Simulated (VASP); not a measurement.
# CsRb3Sn2As4 (a cell with a defect) in VASP: a series of runs, part 2 of 2

VASP 6.6.1. Earlier steps stand in the parts before.

## Step 4: Single point, PBE

INCAR reads:

```
SYSTEM = CsRb3Sn2As4
ALGO = Fast ; EDIFF = 1E-6
ENCUT = 520 ; GGA = PE
ISIF = 2 ; ISMEAR = 0
LASPH = .TRUE. ; LCHARG = .FALSE.
LREAL = .FALSE. ; LWAVE = .FALSE.
NBANDS = 53 ; NELM = 60
PREC = Accurate ; SIGMA = 0.1
```

KPOINTS reads:

```
k-points
0
G
  3 2 2
  0 0 0
```

POSCAR reads:

```
CsRb3Sn2As4
1.0
   -0.0713520000      0.1398720000      6.9942150000
    7.0320300000     -3.4938430000      3.3501990000
    7.3318910000      3.9222290000     -3.4938280000
Rb Cs Sn As
3 1 2 4
Direct
    0.3785530654      0.0015991735      0.7101832368
    0.6514131055      0.9709111296      0.3205566528
    0.8238355281      0.3353058427      0.9554093982
    0.2081672392      0.6735580513      0.0512145810
    0.2158121066      0.5058988348      0.4748144567
    0.7799913290      0.4895357314      0.4968659507
    0.3607498208      0.7658522586      0.4671942290
    0.6968310406      0.1897651074      0.6355175439
    0.1466008750      0.4640382953      0.7613075606
    0.8105643516      0.5905084984      0.1916111289
```

Potentials or basis: VASP PAW PBE potentials, release 64 (Rb_sv, Cs_sv, Sn_d, As).

On the command line:

```sh
> cat potpaw_PBE.64/Rb_sv/POTCAR potpaw_PBE.64/Cs_sv/POTCAR potpaw_PBE.64/Sn_d/POTCAR potpaw_PBE.64/As/POTCAR > POTCAR
> mpirun -np 1 vasp_std > vasp.out
```

OUTCAR:

```text
SYSTEM = CsRb3Sn2As4
   EDIFF = 1E-6
   ENCUT = 520
   GGA = PE
   ISIF = 2
   ISMEAR = 0
   LASPH = .TRUE.
   LREAL = .FALSE.
   NELM = 60
   PREC = Accurate

 ion  position               nearest neighbor table
   1  0.379  0.002  0.710-   8 3.33  10 3.44   7 3.44   5 3.55   6 3.72   9 3.93   8 4.10  10 4.19
                             4 4.27   4 4.37   3 4.45   2 4.64   2 4.95   2 5.11   3 5.25   3 5.32
   2  0.651  0.971  0.321-   6 3.45   7 3.48   9 3.59   5 3.67  10 3.74   8 3.87   9 4.03   7 4.03
                             3 4.34   3 4.57   1 4.64   1 4.95   1 5.11   3 5.68
   3  0.824  0.335  0.955-   8 3.46   7 3.52  10 3.53   9 3.60   6 3.73   9 3.88   5 3.97   7 4.08
                             2 4.34   1 4.45   2 4.57   1 5.25   1 5.32   1 5.54   2 5.68
   4  0.208  0.674  0.051-   1 4.27   1 4.37
   5  0.216  0.506  0.475-  10 2.59   8 2.73   9 2.74   7 2.76   6 3.18   1 3.55   2 3.67   3 3.97

   6  0.780  0.490  0.497-   9 2.61  10 2.71   8 2.82   7 2.83   5 3.18   2 3.45   1 3.72   3 3.73

   7  0.361  0.766  0.467-   5 2.76   6 2.83   1 3.44   2 3.48   3 3.52   2 4.03   3 4.08
   8  0.697  0.190  0.636-   5 2.73   6 2.82   1 3.33   3 3.46   2 3.87   1 4.10
   9  0.147  0.464  0.761-   6 2.61   5 2.74   2 3.59   3 3.60   3 3.88   1 3.93   2 4.03
  10  0.811  0.591  0.192-   5 2.59   6 2.71   1 3.44   3 3.53   2 3.74   1 4.19
[... 645 lines left out ...]

------------------------ aborting loop because EDIFF is reached ----------------------------------------

  FORCE on cell =-STRESS in cart. coord.  units (eV):
  Direction    XX          YY          ZZ          XY          YZ          ZX
  --------------------------------------------------------------------------------------
  -------------------------------------------------------------------------------------
  Total        0.2882424      2.2545434      2.0672168     -1.1443216      0.4418426      1.2173803
  in kB        1.2184623      9.5304365      8.7385669     -4.8372918      1.8677630      5.1461266
  external PRESSURE =       6.4958219 kB  Pullay stress =       0.0000000 kB

 VOLUME and BASIS-vectors are now :
 -----------------------------------------------------------------------------
  energy-cutoff  :      520.00
  volume of cell :      379.01
      direct lattice vectors                 reciprocal lattice vectors
    -0.071352000  0.139872000  6.994215000    -0.002462597  0.129630748  0.140357792
     7.032030000 -3.493843000  3.350199000     0.073668857 -0.134642510  0.003444152
     7.331891000  3.922229000 -3.493828000     0.065710561  0.130397408 -0.001937368

 POSITION                                       TOTAL-FORCE (eV/Angst)
 -----------------------------------------------------------------------------------
      5.19122      2.83286      0.17178        -0.076527     -0.037182     -0.177082
      9.13128     -2.04380      6.68890         0.377425     -0.338708      0.191847
      9.30406      2.69106      3.54739        -0.050728      0.248974     -0.112698
      5.09713     -2.12331      3.53358        -0.171507     -0.251632     -0.006022
      7.02338      0.12499      1.54538         1.366940      0.849269      1.532866
      7.02974      0.34756      5.35951         0.340182      0.307037     -1.837091
      8.78517     -0.79287      3.45662        -0.889122     -0.263283      0.010598
      5.94426      1.92710      3.28915        -0.327513     -0.672727      0.432231
      8.83449      1.38525     -0.07990        -0.634320     -0.045538      0.378514
      5.49951     -1.19823      6.97813         0.065172      0.203789     -0.413162
 -----------------------------------------------------------------------------------
    total drift:                               -0.000812     -0.000323      0.000608

  FREE ENERGIE OF THE ION-ELECTRON SYSTEM (eV)
  ---------------------------------------------------
  free  energy   TOTEN  =       -33.3004714089 eV

  energy  without entropy=      -33.3004699481  energy(sigma->0) =      -33.30047068
```

OSZICAR:

```text
N       E                     dE             d eps       ncg     rms          rms(c)
DAV:   1     0.729941705717E+03    0.72994E+03   -0.35776E+04   864   0.151E+03
DAV:   2     0.679363566220E+02   -0.66201E+03   -0.63751E+03   968   0.347E+02
DAV:   3    -0.301906935803E+02   -0.98127E+02   -0.96792E+02  1088   0.148E+02
DAV:   4    -0.348910663152E+02   -0.47004E+01   -0.46708E+01  1016   0.364E+01
[... 23 lines left out ...]
RMM:  28    -0.333004642530E+02   -0.20641E-05   -0.23459E-05   780   0.887E-03    0.187E-02
RMM:  29    -0.333004671908E+02   -0.29378E-05   -0.32891E-05   765   0.782E-03    0.188E-02
RMM:  30    -0.333004681432E+02   -0.95240E-06   -0.13448E-05   765   0.719E-03    0.187E-02
RMM:  31    -0.333004707582E+02   -0.26150E-05   -0.36541E-05   843   0.698E-03    0.177E-02
RMM:  32    -0.333004714089E+02   -0.65066E-06   -0.75812E-06   715   0.597E-03
   1 F= -.33300471E+02 E0= -.33300471E+02  d E =-.146084E-05
```

Run time: 18 min. Hardware: 1 thread of Intel Xeon Platinum 8488C (Sapphire Rapids), shared host; peak memory 0.63 GiB.

Results:

- Free energy: -33.3005 eV
- Pressure: 0.6 GPa
- Largest force: 2.222 eV/Å
- Band gap on the k mesh: 0.59 eV, direct

Forces in eV/Å, atoms in the order of the input:
```
Rb  -0.077 -0.037 -0.177
Rb   0.377 -0.339  0.192
Rb  -0.051  0.249 -0.113
Cs  -0.172 -0.252 -0.006
Sn   1.367  0.849  1.533
Sn   0.340  0.307 -1.837
As  -0.889 -0.263  0.011
As  -0.328 -0.673  0.432
As  -0.634 -0.046  0.379
As   0.065  0.204 -0.413
```

Caveat: the k mesh is coarse (spacing up to 0.48 Å⁻¹), so the values aren't converged; spin-orbit coupling is left out, which moves the levels of the heavy elements.
